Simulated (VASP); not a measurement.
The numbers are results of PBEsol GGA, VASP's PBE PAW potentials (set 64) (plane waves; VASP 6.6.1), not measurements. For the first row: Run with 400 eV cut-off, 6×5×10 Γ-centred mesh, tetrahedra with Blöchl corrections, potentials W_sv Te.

| system | energy (eV/atom) |
|---|---|
| Te₂W (hypothetical, relaxed from the marcasite structure, space group Pnnm) | -6.8292 |
| W (bcc) | -13.8052 |
| Te (trig) | -3.5255 |

The references are the elements' solids at the same level; no temperature or zero-point terms are added.    Spin-orbit coupling is left out, which shifts such energies by up to tenths of an eV for the heavy elements here.

Task: What is the formation energy per atom of Te$_{2}$W in this hypothetical structure?

Result: The references average (2×(-13.8052) + 4×(-3.5255))/6 = -6.9521 eV, so the formation energy is -6.8292 − (-6.9521) = 0.123 eV/atom. It holds for this structure only, not for the layered phase in which WTe₂ really crystallises.
